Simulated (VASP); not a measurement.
Level of theory: PBEsol GGA, VASP's PBE PAW potentials (set 64) (plane waves; VASP 6.6.1).

VASP ran on this input.

INCAR:
```
ALGO = Normal
EDIFF = 1E-6
ENCUT = 400
GGA = PS
ISIF = 2
ISMEAR = -1
ISPIN = 2
LASPH = T
LCHARG = F
LMAXMIX = 6
LORBIT = 11
LREAL = F
LWAVE = F
NELM = 100
PREC = Accurate
SIGMA = 0.01
SYSTEM = Gd2O3
```

**KPOINTS**
```
Automatic
0
Gamma
 7 7 4
```

POSCAR:
```
Gd2O3
3.6539590
  1.0000000000   0.0000000000   0.0000000000
 -0.5000001368   0.8660255903   0.0000000000
  0.0000000000   0.0000000000   1.5808187777
Gd O
2 3
direct
  0.6666670000   0.3333330000   0.7521200000
  0.3333330000   0.6666670000   0.2478800000
  0.0000000000   0.0000000000   0.0000000000
  0.6666670000   0.3333330000   0.3543100000
  0.3333330000   0.6666670000   0.6456900000
```

POTCAR, in this order: Gd O (PBE.64 set). Program: vasp_std. The INCAR's line for the spin-polarised start is left out here; it sets a ferromagnetic order, with 7 μB on each Gd and none on O.

### Question
What will the output report for the number of irreducible k-points (NKPTS), largest plane-wave count, number of space-group operations, FFT grid (NGX, NGY, NGZ)?

### Answer

- number of irreducible k-points (NKPTS): 28
- largest plane-wave count: 1236
- number of space-group operations: 12
- FFT grid (NGX, NGY, NGZ): 24 × 24 × 40

The structure comes from a computed database's Gd2O3 entry (P-3m1); how it stands against other phases isn't given here. The lattice was scaled by 0.98 from the database's, which makes the volume 5.9 % smaller, and the cell was not relaxed at this level.
